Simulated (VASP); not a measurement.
Write the native input for VASP 6.6.1 that does the following.

```yaml
Task: single point
Functional: PBE
Potentials_or_basis: VASP PAW PBE potentials, release 64 (Ca_sv, Si, O)
Cutoff: 520 eV
k_mesh: 3 × 3 × 3
Occupations: gaussian, width 0.1 eV
Spin: no spin polarisation
Dipole_correction: no
Further_INCAR_settings: LREAL = Auto; ALGO = Fast; EDIFF = 1e-07; NBANDS = 62
```

The structure of CaSi2O5 (a cell with a defect) lies in POSCAR:

```
CaSi2O5
1.0
   -6.5931310000      0.0101300000     -0.0387170000
   -1.2336560000     -4.2168140000      2.8653220000
   -1.2466480000      4.2468010000      2.9029250000
Ca Si O
2 4 10
Direct
    0.7183005206      0.8635659906      0.6344238345
    0.2562116264      0.0407277922      0.3681192268
    0.5487609235      0.5457195583      0.0045940286
    0.9702836463      0.5489590091      0.9924679922
    0.7344728637      0.2338356434      0.3089704944
    0.2628423197      0.4056759056      0.0290167224
    0.0949470759      0.9859309859      0.9287616186
    0.7955624011      0.5074002169      0.8103422532
    0.0129993647      0.1348620908      0.8074693561
    0.5392634772      0.6888846222      0.3531346489
    0.8941438069      0.8933029416      0.2554764572
    0.5642232620      0.2955317527      0.6102136291
    0.6287422935      0.1975174882      0.0489825989
    0.8949182976      0.4217881602      0.2722580353
    0.3987122435      0.8513897428      0.9198602035
    0.1779044927      0.5111719486      0.6461423214
```

The cell was built by a generator and needn't be a form met in nature.

These files were run (other wordings do the same):

INCAR

```
ALGO = Fast
EDIFF = 1E-7
ENCUT = 520
GGA = PE
ISIF = 2
ISMEAR = 0
LASPH = T
LCHARG = F
LREAL = Auto
LWAVE = F
NBANDS = 62
NELM = 100
PREC = Accurate
SIGMA = 0.1
```

KPOINTS

```
k-points
0
Gamma
  3 3 3
```

Potentials or basis: VASP PAW PBE potentials, release 64 (Ca_sv, Si, O).

Command:

```console
$ cat potpaw_PBE.64/Ca_sv/POTCAR potpaw_PBE.64/Si/POTCAR potpaw_PBE.64/O/POTCAR > POTCAR
$ mpirun -np 1 vasp_std > vasp.out
```

It gave:

```
Pressure               : 26.2 GPa
Largest force          : 5.551 eV/Å
Band gap on the k mesh : none (metal or under the smearing width)
```

Caveat: the k mesh is coarse (spacing up to 0.44 Å⁻¹), so the values aren't converged; the standard files for N, O and F lose accuracy on very short bonds; so large a pressure means that the cell lies far from this level's equilibrium, or that cutoff or potentials fall short.

It took 4.4 min on 1 thread of Intel(R) Xeon(R) 6975P-C (Granite Rapids) (shared host), peak memory 0.32 GiB.
